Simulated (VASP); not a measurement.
Calculation: RPBE GGA, VASP's PBE PAW potentials (set 64) (plane waves; VASP 6.6.1).

The input files of a VASP run:

**KPOINTS**
```
k-points along high-symmetry lines
10
Line-mode
Reciprocal
  0.000000   0.000000   0.000000 ! GAMMA
 -0.000000   0.500000   0.000000 ! M

 -0.000000   0.500000   0.000000 ! M
 -0.333333   0.666667   0.000000 ! K

 -0.333333   0.666667   0.000000 ! K
  0.000000   0.000000   0.000000 ! GAMMA

  0.000000   0.000000   0.000000 ! GAMMA
  0.000000   0.000000   0.500000 ! A

  0.000000   0.000000   0.500000 ! A
 -0.000000   0.500000   0.500000 ! L

 -0.000000   0.500000   0.500000 ! L
 -0.333333   0.666667   0.500000 ! H

 -0.333333   0.666667   0.500000 ! H
  0.000000   0.000000   0.500000 ! A

 -0.000000   0.500000   0.500000 ! L
 -0.000000   0.500000   0.000000 ! M

 -0.333333   0.666667   0.500000 ! H
 -0.333333   0.666667   0.000000 ! K
```

File POSCAR:
```
ZrB2
7.1299120
  0.2233512867  -0.3868558434   0.0000000000
  0.2233512867   0.3868558434   0.0000000000
  0.0000000000   0.0000000000   0.5000000008
Zr B
1 2
Direct
  0.0000000000   0.0000000000   1.0000000000
  0.3333330000   0.6666670000   0.5000000000
  0.6666670000   0.3333330000   0.5000000000
```

INCAR:
```
ICHARG  =  11
ALGO  =  Normal
ENCUT  =  520
LCHARG  =  .False.
SYSTEM  =  ZrB2
LORBIT  =  11   # lm-projected
LREAL  =  .False.   # projection in real space or not
PREC  =  Accurate
SIGMA  =  0.05
LASPH  =  .True.   # aspherical one-centre terms
LMAXMIX  =  4   # l cut-off of mixed one-centre charges
EDIFF  =  1E-7
ISMEAR  =  0   # Gaussian
LWAVE  =  .False.
GGA  =  RP
NELM  =  100
```

POTCAR, in this order: Zr_sv B (PBE.64 set). Program: vasp_std. Read from the step before: CHGCAR.

What VASP printed:

File OSZICAR:
```
       N       E                     dE             d eps       ncg     rms          rms(c)
DAV:   1     0.112494359221E+03    0.11249E+03   -0.99423E+03  2340   0.138E+03
DAV:   2    -0.175222290412E+02   -0.13002E+03   -0.12599E+03  2730   0.337E+02
DAV:   3    -0.228374909720E+02   -0.53153E+01   -0.51446E+01  3896   0.571E+01
DAV:   4    -0.229365336952E+02   -0.99043E-01   -0.98623E-01  2758   0.717E+00
DAV:   5    -0.229401417106E+02   -0.36080E-02   -0.36047E-02  3676   0.953E-01
DAV:   6    -0.229401667174E+02   -0.25007E-04   -0.25006E-04  2796   0.897E-02
DAV:   7    -0.229401670530E+02   -0.33552E-06   -0.33563E-06  3589   0.796E-03
DAV:   8    -0.229401670548E+02   -0.17933E-08   -0.17552E-08  2044   0.808E-04
   1 F= -.22940167E+02 E0= -.22938989E+02  d E =-.235618E-02
```

### OUTCAR
```
 val. band max:       10.7356853863   @ k =   0.0000   0.0000   0.2778

 cond. band min:      10.7739918928   @ k =   0.0000   0.0000   0.5000



 k-point     1 :       0.0000    0.0000    0.0000
  band No.  band energies     occupation
      1     -38.3065      2.00000
      2     -16.4859      2.00000
      3     -15.9471      2.00000
      4     -15.9471      2.00000
      5      -2.2889      2.00000
      6       7.8535      2.00000
      7       7.8535      2.00000
      8       7.8657      2.00000
      9       8.0159      2.00000
     10      13.7366      0.00000
     11      13.7366      0.00000
     12      14.4858      0.00000
     13      14.4858      0.00000

 k-point     2 :       0.0000    0.0556    0.0000
  band No.  band energies     occupation
      1     -38.3033      2.00000
      2     -16.4811      2.00000
      3     -15.9759      2.00000
      4     -15.9534      2.00000
      5      -2.2278      2.00000
      6       7.6612      2.00000
      7       7.8539      2.00000
      8       7.9264      2.00000
      9       7.9493      2.00000
     10      13.6978      0.00000
     11      13.8370      0.00000
     12      14.0594      0.00000
     13      14.2026      0.00000

 k-point     3 :       0.0000    0.1111    0.0000
  band No.  band energies     occupation
      1     -38.2939      2.00000
      2     -16.4671      2.00000
      3     -16.0578      2.00000
      4     -15.9713      2.00000
      5      -2.0475      2.00000
      6       7.1530      2.00000
      7       7.7711      2.00000
      8       7.8480      2.00000
      9       8.0907      2.00000
     10      13.3709      0.00000
     11      13.5890      0.00000
     12      13.8493      0.00000
     13      14.0800      0.00000

 k-point     4 :       0.0000    0.1667    0.0000
  band No.  band energies     occupation
      1     -38.2796      2.00000
      2     -16.4455      2.00000
      3     -16.1811      2.00000
      4     -15.9985      2.00000
...
```

The density is held fixed in this step, so its total energy and stress have no physical meaning.

The compound is ZrB2 in the AlB2 type structure. It is a metal: the "val. band max" and "cond. band min" printed above are only the sampled levels next to the Fermi level, not the edges of a gap. It was relaxed first.
